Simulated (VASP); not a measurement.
Method: AM05 GGA, VASP's PBE PAW potentials (set 64) (plane waves; VASP).

VASP ran on this input.

**POSCAR**
```
TiN
1
    0.0000000000     2.1008707914     2.1008707914
    2.1008707914     0.0000000000     2.1008707914
    2.1008707914     2.1008707914     0.0000000000
Ti N
1 1
Direct
  0.0000000000   0.0000000000   0.0000000000
  0.5000000000   0.5000000000   0.5000000000
```

### INCAR
```
SYSTEM = TiN
PREC = Accurate; ENCUT = 520; LREAL = F
LASPH = T
EDIFF = 1E-7; NELM = 100; ALGO = Normal
LMAXMIX = 4
ISMEAR = 1; SIGMA = 0.1
GGA = AM
ISIF = 2
LWAVE = F; LCHARG = F
```

KPOINTS:
```
Automatic mesh
0
Gamma
  15 15 15
```

POTCAR, in this order: Ti_sv N (PBE.64 set). Program: vasp_std.

Estimate the energy per atom (σ→0), band gap (on the k-mesh).

- energy per atom (σ→0): -10.144 eV/atom
- band gap (on the k-mesh): none (metal, semimetal or under 0.01 eV)

OSZICAR:
```
...
DAV:  11    -0.202882542882E+02    0.34181E-02   -0.14595E-02  2980   0.185E+00    0.955E-02
DAV:  12    -0.202882192757E+02    0.35012E-04   -0.82662E-04  4548   0.407E-01    0.374E-02
DAV:  13    -0.202882208555E+02   -0.15798E-05   -0.80036E-05  3448   0.127E-01    0.788E-03
DAV:  14    -0.202882207138E+02    0.14167E-06   -0.29886E-06  3388   0.192E-02    0.172E-03
DAV:  15    -0.202882210160E+02   -0.30213E-06   -0.25721E-07  2948   0.634E-03    0.213E-03
DAV:  16    -0.202882208731E+02    0.14286E-06   -0.49732E-08  1528   0.330E-03    0.659E-04
DAV:  17    -0.202882208444E+02    0.28669E-07   -0.58143E-09  1516   0.106E-03
   1 F= -.20288221E+02 E0= -.20288309E+02  d E =0.264434E-03
```

The compound is TiN in the rock salt structure. It was relaxed first. The electron count is odd and the run is not spin-polarised, which forces a metal.
